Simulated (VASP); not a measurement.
Band gaps of CdO (rock salt) from VASP (PAW), without and with spin-orbit coupling. Semilocal levels are at their own relaxed cell, hybrids and mBJ at PBE's; 0.00 means no gap at that level.

The cell of the r2SCAN run:

```cif
data_CdO
_chemical_formula_sum 'Cd1 O1'
_space_group_name_H-M_alt 'P 1'
_space_group_IT_number 1
_cell_length_a 3.34066
_cell_length_b 3.34066
_cell_length_c 3.34066
_cell_angle_alpha 60.000
_cell_angle_beta 60.000
_cell_angle_gamma 60.000
loop_
_space_group_symop_operation_xyz
  'x, y, z'
loop_
_atom_site_label
_atom_site_type_symbol
_atom_site_fract_x
_atom_site_fract_y
_atom_site_fract_z
_atom_site_occupancy
Cd1 Cd 0.00000 0.00000 0.00000 1
O1 O 0.50000 0.50000 0.50000 1
```

```
level   gap without SOC (eV)  gap with SOC (eV)  shift (eV)
------  --------------------  -----------------  ----------
r2SCAN                  0.04                [?]         [?]
```

Question: Fill in the missing entries.

Answer: 
- r2SCAN, gap with SOC (eV): 0.00
- r2SCAN, shift (eV): -0.04 (the gap closes and can't fall below zero, so the band edges may move by more than this)

Only levels that ran to the end are used. Left out are those held back, those with too coarse a band path, GW runs whose mesh misses a band edge, hybrids' fits of cells that aren't cubic and levels without matching references; a question may draw on a part of the rest.

The compound is CdO in the rock salt structure. It was relaxed first. Symmetry was kept, so distortions that lower it aren't found.
